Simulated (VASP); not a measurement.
All values below come from optB88-vdW, VASP's PBE PAW potentials (set 64) (plane waves; VASP).

The input files of a VASP run:

File POSCAR:
```
Rb
1
   -2.7547660569     2.7547660569     2.7547660569
    2.7547660569    -2.7547660569     2.7547660569
    2.7547660569     2.7547660569    -2.7547660569
Rb
1
Direct
  0.0000000000   0.0000000000   0.0000000000
```

**KPOINTS**
```
k-points along high-symmetry lines
15
Line-mode
Reciprocal
  0.000000   0.000000   0.000000 ! GAMMA
  0.500000  -0.500000   0.500000 ! H

  0.500000  -0.500000   0.500000 ! H
  0.000000  -0.000000   0.500000 ! N

  0.000000  -0.000000   0.500000 ! N
  0.000000   0.000000   0.000000 ! GAMMA

  0.000000   0.000000   0.000000 ! GAMMA
  0.250000   0.250000   0.250000 ! P

  0.250000   0.250000   0.250000 ! P
  0.500000  -0.500000   0.500000 ! H

  0.250000   0.250000   0.250000 ! P
  0.000000  -0.000000   0.500000 ! N
```

**INCAR**
```
# general
SYSTEM  =Rb
PREC    =Accurate
ENCUT   =520
LREAL   =.FALSE.
LASPH   =.TRUE.
ICHARG  =11

# electronic loop
EDIFF   =1E-7
NELM    =100
ALGO    =Normal
LMAXMIX =4

# smearing
ISMEAR  =0
SIGMA   =0.05

# functional
GGA     =BO
LUSE_VDW=.TRUE.
AGGAC   =0.0
PARAM1  =0.1833333333
PARAM2  =0.22

# output
LWAVE   =.FALSE.
LCHARG  =.FALSE.
LORBIT  =11
```

POTCAR, in this order: Rb_sv (PBE.64 set). Program: vasp_std. Read from the step before: CHGCAR.

The resulting files:

**OSZICAR**
```
       N       E                     dE             d eps       ncg     rms          rms(c)
DAV:   1     0.488920759015E+02    0.48892E+02   -0.35146E+03  1440   0.838E+02
DAV:   2     0.347049429452E+01   -0.45422E+02   -0.44659E+02  1656   0.138E+02
DAV:   3     0.112199315568E+01   -0.23485E+01   -0.23426E+01  1984   0.380E+01
DAV:   4     0.105139126761E+01   -0.70602E-01   -0.70574E-01  2360   0.488E+00
DAV:   5     0.105054957253E+01   -0.84170E-03   -0.84095E-03  2064   0.384E-01
DAV:   6     0.105054326017E+01   -0.63124E-05   -0.63123E-05  2376   0.263E-02
DAV:   7     0.105054324126E+01   -0.18909E-07   -0.18897E-07  2096   0.146E-03
   1 F= 0.10505432E+01 E0= 0.10509153E+01  d E =-.744192E-03
```

### OUTCAR
```
 val. band max:        0.4585751214   @ k =   0.1071  -0.1071   0.5000

 cond. band min:       0.5242650800   @ k =   0.0893   0.0893   0.4107



 k-point     1 :       0.0000    0.0000    0.0000
  band No.  band energies     occupation
      1     -28.8236      2.00000
      2     -12.8323      2.00000
      3     -12.8323      2.00000
      4     -12.8323      2.00000
      5      -1.9797      2.00000
      6       3.7843      0.00000
      7       3.7843      0.00000
      8       3.7843      0.00000

 k-point     2 :       0.0357   -0.0357    0.0357
  band No.  band energies     occupation
      1     -28.8235      2.00000
      2     -12.8346      2.00000
      3     -12.8334      2.00000
      4     -12.8334      2.00000
      5      -1.9468      2.00000
      6       3.7503      0.00000
      7       3.7503      0.00000
      8       3.8042      0.00000

 k-point     3 :       0.0714   -0.0714    0.0714
  band No.  band energies     occupation
      1     -28.8230      2.00000
      2     -12.8411      2.00000
      3     -12.8366      2.00000
      4     -12.8366      2.00000
      5      -1.8487      2.00000
      6       3.6609      0.00000
      7       3.6609      0.00000
      8       3.8636      0.00000

 k-point     4 :       0.1071   -0.1071    0.1071
  band No.  band energies     occupation
      1     -28.8223      2.00000
      2     -12.8509      2.00000
      3     -12.8418      2.00000
      4     -12.8418      2.00000
      5      -1.6879      2.00000
      6       3.5436      0.00000
      7       3.5437      0.00000
      8       3.9441      0.00000

 k-point     5 :       0.1429   -0.1429    0.1429
  band No.  band energies     occupation
      1     -28.8213      2.00000
      2     -12.8631      2.00000
      3     -12.8487      2.00000
      4     -12.8487      2.00000
      5      -1.4680      2.00000
      6       3.4254      0.00000
      7       3.4254      0.00000
      8       3.5294      0.00000
...
```

The density is held fixed in this step, so its total energy and stress have no physical meaning. Rb is a metal: the space between "val. band max" and "cond. band min" is no band gap, but comes from the finite spacing of the k-points on the path. The occupations, too, come from filling only these path points, not a regular mesh.

The compound is Rb in the bcc structure. It was relaxed first, which changed the volume by -7 %.
